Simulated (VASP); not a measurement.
These are LDA (Ceperley-Alder, Perdew-Zunger), VASP's LDA PAW potentials (set 64) (plane waves; VASP) values and carry that method's errors.

VASP ran on this input.

**KPOINTS**
```
K-points
0
G
  10 10 5
0 0 0
```

File POSCAR:
```
HfS2
1
    3.5582856088     0.0000000000     0.0000000000
   -1.7791428044     3.0815655281     0.0000000000
    0.0000000000     0.0000000000     5.6850210112
Hf S
1 2
Direct
  0.0000000000   0.0000000000   0.0000000000
  0.3333330000   0.6666670000   0.2500000000
  0.6666670000   0.3333330000   0.7500000000
```

### INCAR
```
SYSTEM=HfS2
PREC=Normal; ENCUT=400; LREAL=.False.
LASPH=.True.
EDIFF=1E-5; NELM=100; NELMIN=4
ALGO=Fast; LMAXMIX=6
ISMEAR=0; SIGMA=0.05
IBRION=2; NSW=20; ISIF=2
EDIFFG=-0.03
LWAVE=.False.; LCHARG=.False.
```

POTCAR, in this order: Hf_pv S (LDA.64 set). Program: vasp_std.

**Question.** What does the run give for the energy per atom (σ→0)?

**Answer.** 
```yaml
energy per atom (σ→0): -8.292 eV/atom
```

### OSZICAR
```
...
   2 F= -.24876336E+02 E0= -.24876336E+02  d E =-.525790E-02
       N       E                     dE             d eps       ncg     rms          rms(c)
DAV:   1    -0.248767163807E+02   -0.38407E-03   -0.12326E-01  1894   0.180E+00    0.492E-01
RMM:   2    -0.248770402688E+02   -0.32389E-03   -0.44794E-03  1740   0.446E-01    0.273E-01
RMM:   3    -0.248770949493E+02   -0.54681E-04   -0.69659E-04  1622   0.189E-01    0.680E-02
RMM:   4    -0.248771020166E+02   -0.70673E-05   -0.11128E-04  1591   0.739E-02    0.335E-02
RMM:   5    -0.248771024810E+02   -0.46438E-06   -0.21564E-05  1170   0.337E-02
   3 F= -.24877102E+02 E0= -.24877102E+02  d E =-.602448E-02
```

The compound is HfS2 in the 1T layered structure. This run relaxes the ions in a fixed cell. Symmetry was kept, so distortions that lower it aren't found.
